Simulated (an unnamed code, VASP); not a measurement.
# InTe: VASP beside the unnamed code

Wanted: the spread between two codes on one cell, functional and k mesh. The cell is taken from a series of runs on this material, whose earlier steps may have relaxed, scaled, displaced or heated it; both programs get it as it stands.

Calculated with the unnamed code; plane waves, with VASP 6.6.1 beside it; PBE.

## 1. Set-up

The cell holds 4 atoms: 2 In and 2 Te. Its edges and angles: a = 4.339 Å, b = 4.339 Å, c = 34.500 Å, α = 90.0°, β = 90.0°, γ = 120.0°. Vacuum lies along c.

As a file:

```cif
data_structure
_symmetry_space_group_name_H-M 'P 1'
_symmetry_Int_Tables_number 1
_cell_length_a 4.3394
_cell_length_b 4.3394
_cell_length_c 34.5000
_cell_angle_alpha 90.000
_cell_angle_beta 90.000
_cell_angle_gamma 120.000
_cell_volume 562.61
loop_
_atom_site_label
_atom_site_type_symbol
_atom_site_fract_x
_atom_site_fract_y
_atom_site_fract_z
_atom_site_occupancy
In1 In 0.33333 0.66667 0.35970 1
In2 In 0.33333 0.66667 0.27798 1
Te3 Te 0.66667 0.33333 0.40047 1
Te4 Te 0.66667 0.33333 0.23721 1
```

## 2. VASP: zone-centre phonons, PBE

Second derivatives magnify differences that forces hide, and they need a tight electronic threshold.

Lines of VASP's logs that name or quote its potential files are left out.

Input file INCAR:

```
SYSTEM = InTe
PREC = Accurate
ENCUT = 500
EDIFF = 1E-08
NELM = 120
ISMEAR = 0
SIGMA = 0.01
LREAL = .FALSE.
ALGO = Normal
GGA = PE
NBANDS = 25
LORBIT = 11
LWAVE = .FALSE.
LCHARG = .FALSE.
ISIF = 2
IBRION = 8
LASPH = .TRUE.
GGA_COMPAT = .FALSE.
EFERMI = MIDGAP
NELMDL = -8
KPAR = 2
```

Input file POSCAR:

```
InTe
1.0
    4.3394069486      0.0000000000      0.0000000000
   -2.1697034743      3.7580366549      0.0000000000
    0.0000000000      0.0000000000     34.5000080000
In Te
2 2
Direct
    0.3333333333      0.6666666667      0.3596979275
    0.3333333333      0.6666666667      0.2779830840
    0.6666666666      0.3333333334      0.4004673070
    0.6666666666      0.3333333334      0.2372137045
```

Input file KPOINTS:

```
Automatic mesh
0
Gamma
9 9 1
0 0 0
```

The projector-augmented-wave data sets are In_d and Te (PBE family, release 64).

Run with:

```sh
> mpirun -np 2 vasp_std
```

Numbers of over 12 decimals in the logs are rounded to 6 here.

What it wrote:

```text
[banner, memory and clock lines left out]
running    2 mpi-ranks, on    1 nodes
 distrk:  each k-point on    1 cores,    2 groups
 distr:  one band on    1 cores,    1 groups

 POSCAR found type information on POSCAR InTe
 POSCAR found :  2 types and       4 ions
 LDA part: xc-table for (Slater+PW92), standard interpolation
 POSCAR, INCAR and KPOINTS ok, starting setup
 FFT: planning ... GRIDC
 FFT: planning ... GRID_SOFT
 FFT: planning ... GRID
 WAVECAR not read
 entering main loop
       N       E                     dE             d eps       ncg     rms          rms(c)
DAV:   1     0.278363389105E+03    0.27836E+03   -0.13885E+04   672   0.109E+03
DAV:   2     0.126580285349E+02   -0.26571E+03   -0.26145E+03   709   0.274E+02
DAV:   3    -0.120038587265E+02   -0.24662E+02   -0.24492E+02   791   0.109E+02
DAV:   4    -0.129277512598E+02   -0.92389E+00   -0.92340E+00   796   0.252E+01
DAV:   5    -0.129549667443E+02   -0.27215E-01   -0.27215E-01   966   0.388E+00
DAV:   6    -0.129557410554E+02   -0.77431E-03   -0.77431E-03   936   0.554E-01
DAV:   7    -0.129557607881E+02   -0.19733E-04   -0.19733E-04   952   0.817E-02
DAV:   8    -0.129557617168E+02   -0.92869E-06   -0.92842E-06   912   0.156E-02    0.722E+00
DAV:   9    -0.127756580994E+02    0.18010E+00   -0.39532E-01   774   0.771E+00    0.465E+00
DAV:  10    -0.127630468701E+02    0.12611E-01   -0.30137E-01   890   0.396E+00    0.105E+00
DAV:  11    -0.127576094618E+02    0.54374E-02   -0.27056E-02   814   0.182E+00    0.724E-01
DAV:  12    -0.127578111010E+02   -0.20164E-03   -0.38339E-03   806   0.378E-01    0.253E-01
DAV:  13    -0.127580281220E+02   -0.21702E-03   -0.46275E-04   792   0.136E-01    0.557E-02
DAV:  14    -0.127581195937E+02   -0.91472E-04   -0.15481E-04   701   0.624E-02    0.334E-02
[...]
DAV:  23    -0.127583999994E+02   -0.26870E-05   -0.38409E-08   585   0.481E-04    0.250E-04
DAV:  24    -0.127584004904E+02   -0.49098E-06   -0.17998E-08   561   0.401E-04    0.144E-04
DAV:  25    -0.127584012337E+02   -0.74331E-06   -0.66476E-09   494   0.236E-04    0.105E-04
DAV:  26    -0.127584016287E+02   -0.39497E-06   -0.18432E-09   479   0.150E-04    0.102E-04
DAV:  27    -0.127584018247E+02   -0.19601E-06    0.66660E-10   496   0.951E-05    0.406E-05
DAV:  28    -0.127584018729E+02   -0.48276E-07    0.24682E-09   500   0.723E-05    0.310E-05
DAV:  29    -0.127584018906E+02   -0.17626E-07    0.27342E-09   450   0.510E-05    0.223E-05
DAV:  30    -0.127584018985E+02   -0.79344E-08    0.27385E-09   432   0.416E-05
   1 F= -.12758402E+02 E0= -.12758402E+02  d E =0.000000E+00
 Linear response reoptimize wavefunctions to high precision
DAV:   1    -0.127584019015E+02   -0.29486E-08    0.27792E-09   459   0.220E-05
DAV:   2    -0.127584019013E+02    0.11642E-09    0.27949E-09   367   0.130E-05
DAV:   3    -0.127584019014E+02   -0.27285E-10    0.27730E-09   372   0.835E-06
 Linear response DOF=           4
 Linear response progress:
  Degree of freedom:   1/  4
       N       E                     dE             d eps       ncg     rms          rms(c)
RMM:   1    -0.231959893860E+00   -0.23196E+00   -0.12734E-01  2959   0.414E+00
RMM:   2    -0.234408177545E+00   -0.24483E-02   -0.15188E-02  3405   0.886E-01    0.935E-02
RMM:   3    -0.234442350371E+00   -0.34173E-04   -0.18162E-03  3713   0.286E-01    0.424E-02
RMM:   4    -0.234309817350E+00    0.13253E-03   -0.16987E-04  3846   0.986E-02    0.271E-02
RMM:   5    -0.234281790685E+00    0.28027E-04   -0.26483E-05  3799   0.365E-02    0.541E-03
RMM:   6    -0.234267426588E+00    0.14364E-04   -0.15908E-06  4015   0.142E-02    0.169E-03
RMM:   7    -0.234265112795E+00    0.23138E-05    0.16924E-06  4013   0.508E-03    0.742E-04
RMM:   8    -0.234262802190E+00    0.23106E-05    0.73967E-07  4002   0.234E-03    0.188E-04
RMM:   9    -0.234262689184E+00    0.11301E-06    0.46815E-07  4346   0.104E-03    0.187E-04
RMM:  10    -0.234262625501E+00    0.63683E-07    0.55403E-07  4239   0.549E-04    0.124E-04
RMM:  11    -0.234262765963E+00   -0.14046E-06    0.17134E-07  4180   0.312E-04    0.973E-05
RMM:  12    -0.234262810116E+00   -0.44153E-07    0.17769E-07  4127   0.177E-04    0.631E-05
RMM:  13    -0.234262798129E+00    0.11986E-07    0.46008E-08  4152   0.110E-04    0.318E-05
RMM:  14    -0.234262781944E+00    0.16185E-07    0.62159E-08  4108   0.713E-05    0.871E-06
RMM:  15    -0.234262786748E+00   -0.48035E-08    0.23320E-08  3850   0.480E-05    0.407E-06
 first order change of Fermi-energy   0.36299E-05
 force on displaced ion       1 direction 1 :  -4.042   0.000   0.000
 Linear response progress:
  Degree of freedom:   2/  4
       N       E                     dE             d eps       ncg     rms          rms(c)
RMM:   1    -0.247862832411E+00   -0.24786E+00   -0.12733E-01   851   0.420E+00
RMM:   2    -0.250592979971E+00   -0.27301E-02   -0.21963E-02   965   0.102E+00    0.123E-01
RMM:   3    -0.250385939310E+00    0.20704E-03   -0.25148E-03  1114   0.361E-01    0.576E-02
RMM:   4    -0.250154522781E+00    0.23142E-03   -0.30138E-04  1119   0.112E-01    0.365E-02
RMM:   6    -0.249984238324E+00    0.16519E-04   -0.14224E-05  1166   0.209E-02    0.573E-03
RMM:   7    -0.249987860388E+00   -0.36221E-05   -0.11966E-06  1155   0.823E-03    0.610E-03
RMM:   8    -0.249986679731E+00    0.11807E-05    0.26165E-06  1205   0.310E-03    0.768E-03
RMM:   9    -0.249998607245E+00   -0.11928E-04    0.26386E-07  1079   0.269E-03    0.522E-03
RMM:  10    -0.249999414109E+00   -0.80686E-06    0.29207E-07  1185   0.117E-03    0.485E-03
RMM:  11    -0.249999854390E+00   -0.44028E-06    0.41325E-07  1097   0.511E-04    0.446E-03
RMM:  12    -0.250001540719E+00   -0.16863E-05    0.70549E-07  1011   0.701E-04    0.258E-03
RMM:  13    -0.250002129991E+00   -0.58927E-06    0.41753E-08  1131   0.273E-04    0.218E-03
RMM:  14    -0.250003422603E+00   -0.12926E-05    0.32870E-07  1034   0.521E-04    0.394E-04
RMM:  15    -0.250003794284E+00   -0.37168E-06    0.14277E-07  1154   0.200E-04    0.188E-04
RMM:  16    -0.250003909841E+00   -0.11556E-06   -0.94042E-08  1160   0.111E-04    0.270E-04
RMM:  17    -0.250003976876E+00   -0.67035E-07    0.91701E-08  1059   0.816E-05    0.331E-04
RMM:  18    -0.250003885662E+00    0.91214E-07   -0.61918E-08  1200   0.603E-05    0.258E-04
RMM:  19    -0.250003806738E+00    0.78924E-07    0.22694E-08  1065   0.457E-05    0.157E-04
RMM:  20    -0.250003777711E+00    0.29027E-07    0.49351E-08  1173   0.328E-05    0.957E-05
RMM:  21    -0.250003727797E+00    0.49915E-07    0.23764E-08  1091   0.325E-05    0.191E-05
RMM:  22    -0.250003715750E+00    0.12047E-07    0.35299E-09  1217   0.202E-05    0.959E-06
RMM:  23    -0.250003707328E+00    0.84220E-08    0.18317E-08  1120   0.150E-05    0.605E-06
 first order change of Fermi-energy   0.26469E+00
 force on displaced ion       1 direction 3 :   0.000  -0.000  -9.880
 Linear response progress:
  Degree of freedom:   3/  4
       N       E                     dE             d eps       ncg     rms          rms(c)
RMM:   1    -0.470686873163E-01   -0.47069E-01    0.56131E-02  3949   0.103E+00
RMM:   2    -0.452578932477E-01    0.18108E-02    0.68371E-04  3384   0.408E-01    0.949E-02
RMM:   3    -0.458696160338E-01   -0.61172E-03   -0.12596E-03  3907   0.150E-01    0.425E-02
RMM:   4    -0.459762383041E-01   -0.10662E-03   -0.10237E-04  3833   0.559E-02    0.269E-02
RMM:   5    -0.460370529720E-01   -0.60815E-04   -0.12401E-05  3805   0.218E-02    0.712E-03
RMM:   6    -0.460401819375E-01   -0.31290E-05   -0.12645E-06  3856   0.756E-03    0.333E-03
RMM:   7    -0.460364229538E-01    0.37590E-05    0.93466E-09  3731   0.331E-03    0.602E-04
RMM:   8    -0.460378552271E-01   -0.14323E-05   -0.75380E-07  3961   0.109E-03    0.587E-04
RMM:   9    -0.460378976302E-01   -0.42403E-07   -0.72829E-09  4347   0.382E-04    0.637E-04
RMM:  10    -0.460382450473E-01   -0.34742E-06    0.14418E-08  4021   0.173E-04    0.945E-04
RMM:  11    -0.460381854752E-01    0.59572E-07    0.36397E-08  3667   0.316E-04    0.984E-04
RMM:  12    -0.460381379400E-01    0.47535E-07    0.66008E-08  3711   0.862E-05    0.501E-04
RMM:  13    -0.460381016589E-01    0.36281E-07   -0.43481E-08  3558   0.564E-05    0.107E-04
RMM:  14    -0.460381162242E-01   -0.14565E-07   -0.24183E-08  4057   0.276E-05    0.719E-06
RMM:  15    -0.460381305205E-01   -0.14296E-07   -0.26464E-08  3880   0.161E-05    0.133E-05
RMM:  16    -0.460381344262E-01   -0.39057E-08   -0.12893E-08  3360   0.111E-05    0.144E-06
 first order change of Fermi-energy   0.10529E-04
 force on displaced ion       3 direction 1 :  -4.200  -0.001  -0.000
 Linear response progress:
  Degree of freedom:   4/  4
       N       E                     dE             d eps       ncg     rms          rms(c)
RMM:   1    -0.717388593735E-01   -0.71739E-01    0.65714E-02  1134   0.105E+00
RMM:   2    -0.704063237085E-01    0.13325E-02   -0.44135E-06   960   0.411E-01    0.977E-02
RMM:   3    -0.705555611939E-01   -0.14924E-03   -0.99079E-04  1093   0.179E-01    0.503E-02
RMM:   4    -0.705316411359E-01    0.23920E-04   -0.15634E-04  1154   0.559E-02    0.355E-02
RMM:   5    -0.704649667075E-01    0.66674E-04   -0.40832E-05  1100   0.350E-02    0.822E-03
RMM:   6    -0.704589596920E-01    0.60070E-05    0.42342E-06  1121   0.118E-02    0.840E-03
RMM:   7    -0.704591981377E-01   -0.23845E-06   -0.17511E-06  1148   0.354E-03    0.820E-03
RMM:   8    -0.704618761557E-01   -0.26780E-05   -0.29552E-06  1030   0.168E-03    0.772E-03
 first order change of Fermi-energy  -0.40986E+00
 force on displaced ion       3 direction 3 :  -0.000  -0.000  -5.153
 Linear response finished
```

Hardware: 2 MPI ranks of Intel Xeon 6975P-C (Granite Rapids), shared host.

Parts of OUTCAR (step 2):

```text
ion  position               nearest neighbor table
   1  0.333  0.667  0.360-   2 2.82   3 2.87   3 2.87   3 2.87
   2  0.333  0.667  0.278-   1 2.82   4 2.87   4 2.87   4 2.87
   3  0.667  0.333  0.400-   1 2.87   1 2.87   1 2.87
   4  0.667  0.333  0.237-   2 2.87   2 2.87   2 2.87

  LATTYP: Found a hexagonal cell.
 ALAT       =     4.3394069486
 C/A-ratio  =     7.9503970032

 Subroutine GETGRP returns: Found 12 space group operations
 (whereof  6 operations were pure point group operations)

The static configuration has the point symmetry C_3v.
 The point group associated with its full space group is D_3h.

 Found     12 irreducible k-points:

   k-points           NKPTS =     12   k-points in BZ     NKDIM =     12   number of bands    NBANDS=     25

   dimension x,y,z NGX =    32 NGY =   32 NGZ =  252
   dimension x,y,z NGXF=    64 NGYF=   64 NGZF=  504

   ENCUT  =  500.0 eV  36.75 Ry    6.06 a.u.   7.91  7.91 62.90*2*pi/ulx,y,z

   NELECT =      38.0000    total number of electrons

 k-points in reciprocal lattice and weights: Automatic mesh
   0.00000000  0.00000000  0.00000000       0.012
   0.11111111  0.00000000  0.00000000       0.074
   0.22222222  0.00000000  0.00000000       0.074
   0.33333333  0.00000000  0.00000000       0.074
   0.44444444  0.00000000  0.00000000       0.074
   0.11111111  0.11111111  0.00000000       0.074
   0.22222222  0.11111111  0.00000000       0.148
   0.33333333  0.11111111  0.00000000       0.148
   0.44444444  0.11111111  0.00000000       0.074
   0.22222222  0.22222222  0.00000000       0.074
   0.33333333  0.22222222  0.00000000       0.148
   0.33333333  0.33333333  0.00000000       0.025

 average (electrostatic) potential at core
       1-103.7598       2-103.7598       3 -96.6081       4 -96.6081

  Total        0.5481551      0.5481551      0.0197541      0.0000000      0.0000000      0.0000000
  in kB        1.5610021      1.5610021      0.0562546      0.0000000      0.0000000      0.0000000
  external PRESSURE =       1.0594196 kB  Pullay stress =       0.0000000 kB

  energy-cutoff  :      500.00
  volume of cell :      562.61
      direct lattice vectors                 reciprocal lattice vectors
     4.339406949  0.000000000  0.000000000     0.230446237  0.133048197  0.000000000
    -2.169703474  3.758036655  0.000000000     0.000000000  0.266096393  0.000000000
     0.000000000  0.000000000 34.500008000     0.000000000  0.000000000  0.028985501

 POSITION                                       TOTAL-FORCE (eV/Angst)
 -----------------------------------------------------------------------------------
     -0.00000      2.50536     12.40958         0.000000      0.000000     -0.009918
     -0.00000      2.50536      9.59042         0.000000     -0.000000      0.009918
      2.16970      1.25268     13.81613        -0.000000      0.000000      0.012187
      2.16970      1.25268      8.18387        -0.000000      0.000000     -0.012187
 -----------------------------------------------------------------------------------
    total drift:                                0.000001     -0.000001     -0.000045

 Eigenvectors and eigenvalues of the dynamical matrix
 ----------------------------------------------------

   1 f  =    5.905113 THz    37.102922 2PiTHz  196.973381 cm-1    24.421576 meV
             X         Y         Z           dx          dy          dz
     -0.000000  2.505358 12.409581    -0.000000    0.000000   -0.652256
     -0.000000  2.505358  9.590419    -0.000000    0.000000    0.652256
      2.169703  1.252679 13.816125     0.000000   -0.000000    0.273060
      2.169703  1.252679  8.183875     0.000000   -0.000000   -0.273060

   2 f  =    4.637201 THz    29.136395 2PiTHz  154.680383 cm-1    19.177915 meV
             X         Y         Z           dx          dy          dz
     -0.000000  2.505358 12.409581    -0.000000   -0.000000   -0.518904
     -0.000000  2.505358  9.590419    -0.000000   -0.000000   -0.518904
      2.169703  1.252679 13.816125     0.000000    0.000000    0.480352
      2.169703  1.252679  8.183875     0.000000    0.000000    0.480352

   3 f  =    4.093620 THz    25.720975 2PiTHz  136.548474 cm-1    16.929846 meV
             X         Y         Z           dx          dy          dz
     -0.000000  2.505358 12.409581    -0.000001    0.512176   -0.000000
     -0.000000  2.505358  9.590419    -0.000001    0.512176   -0.000000
      2.169703  1.252679 13.816125     0.000001   -0.487520    0.000000
      2.169703  1.252679  8.183875     0.000001   -0.487520    0.000000

   4 f  =    4.093620 THz    25.720975 2PiTHz  136.548474 cm-1    16.929846 meV
             X         Y         Z           dx          dy          dz
     -0.000000  2.505358 12.409581     0.512176    0.000001   -0.000000
     -0.000000  2.505358  9.590419     0.512176    0.000001   -0.000000
      2.169703  1.252679 13.816125    -0.487520   -0.000001    0.000000
      2.169703  1.252679  8.183875    -0.487520   -0.000001    0.000000

   5 f  =    3.963969 THz    24.906354 2PiTHz  132.223786 cm-1    16.393653 meV
             X         Y         Z           dx          dy          dz
     -0.000000  2.505358 12.409581     0.000001    0.504884    0.000000
     -0.000000  2.505358  9.590419    -0.000001   -0.504884    0.000000
      2.169703  1.252679 13.816125    -0.000001   -0.495068   -0.000000
      2.169703  1.252679  8.183875     0.000001    0.495068   -0.000000

   6 f  =    3.963969 THz    24.906354 2PiTHz  132.223786 cm-1    16.393653 meV
             X         Y         Z           dx          dy          dz
     -0.000000  2.505358 12.409581     0.504884   -0.000001    0.000000
     -0.000000  2.505358  9.590419    -0.504884    0.000001    0.000000
      2.169703  1.252679 13.816125    -0.495068    0.000001   -0.000000
      2.169703  1.252679  8.183875     0.495068   -0.000001   -0.000000

   7 f  =    2.329674 THz    14.637772 2PiTHz   77.709550 cm-1     9.634752 meV
             X         Y         Z           dx          dy          dz
     -0.000000  2.505358 12.409581    -0.000000   -0.000000    0.273060
     -0.000000  2.505358  9.590419     0.000000    0.000000   -0.273060
      2.169703  1.252679 13.816125    -0.000000   -0.000000    0.652256
      2.169703  1.252679  8.183875     0.000000    0.000000   -0.652256

   8 f  =    0.908576 THz     5.708754 2PiTHz   30.306846 cm-1     3.757568 meV
             X         Y         Z           dx          dy          dz
     -0.000000  2.505358 12.409581    -0.000007    0.495068    0.000000
     -0.000000  2.505358  9.590419     0.000007   -0.495068    0.000000
      2.169703  1.252679 13.816125    -0.000008    0.504884    0.000000
      2.169703  1.252679  8.183875     0.000008   -0.504884    0.000000

   9 f  =    0.908576 THz     5.708754 2PiTHz   30.306846 cm-1     3.757568 meV
             X         Y         Z           dx          dy          dz
     -0.000000  2.505358 12.409581     0.495068    0.000007   -0.000000
     -0.000000  2.505358  9.590419    -0.495068   -0.000007   -0.000000
      2.169703  1.252679 13.816125     0.504884    0.000008    0.000000
      2.169703  1.252679  8.183875    -0.504884   -0.000008   -0.000000

  10 f/i=    0.007011 THz     0.044050 2PiTHz    0.233854 cm-1     0.028994 meV
             X         Y         Z           dx          dy          dz
     -0.000000  2.505358 12.409581    -0.479675   -0.087107    0.000000
     -0.000000  2.505358  9.590419    -0.479675   -0.087107    0.000000
      2.169703  1.252679 13.816125    -0.503934   -0.091512    0.000000
      2.169703  1.252679  8.183875    -0.503934   -0.091512    0.000000

  11 f/i=    0.007011 THz     0.044050 2PiTHz    0.233854 cm-1     0.028994 meV
             X         Y         Z           dx          dy          dz
     -0.000000  2.505358 12.409581    -0.087107    0.479675   -0.000000
     -0.000000  2.505358  9.590419    -0.087107    0.479675   -0.000000
      2.169703  1.252679 13.816125    -0.091512    0.503934   -0.000000
      2.169703  1.252679  8.183875    -0.091512    0.503934   -0.000000

  12 f/i=    0.056530 THz     0.355191 2PiTHz    1.885649 cm-1     0.233791 meV
             X         Y         Z           dx          dy          dz
     -0.000000  2.505358 12.409581    -0.000000    0.000000    0.480352
     -0.000000  2.505358  9.590419    -0.000000    0.000000    0.480352
      2.169703  1.252679 13.816125    -0.000000    0.000000    0.518904
      2.169703  1.252679  8.183875    -0.000000    0.000000    0.518904

 ELASTIC MODULI CONTR FROM IONIC RELAXATION (kBar)
 Direction    XX          YY          ZZ          XY          YZ          ZX
 --------------------------------------------------------------------------------
 XX         -39.3666     -3.6973     -5.2788     -0.0000      0.0000     -0.0000
 YY          -3.6973    -39.3666     -5.2788      0.0000     -0.0000     -0.0000
 ZZ          -5.2788     -5.2788   -116.5664      0.0000     -0.0000      0.0000
 XY          -0.0000      0.0000      0.0000    -17.8346      0.0000      0.0000
 YZ           0.0000      0.0000     -0.0000      0.0000    -44.6343     -0.0000
 ZX          -0.0000     -0.0000      0.0000      0.0000     -0.0000    -90.0598
 --------------------------------------------------------------------------------
```

(Part 1 of 2 ends here.)

[Lines on the potential files, build, host, timing and source positions are cut from VASP's logs without a mark.]

[Logs are printed without paths, hosts, clocks, repeated set-up lines and the standing remarks that a program may print on its own settings, such as how far it seeks lower states.]

[Hosts, paths, dates, database ids (printed as entryN), source tags and the programs' standing remarks are cut or masked in the printed files.]

[VASP runs that did not converge can be left out without a line of their own.]
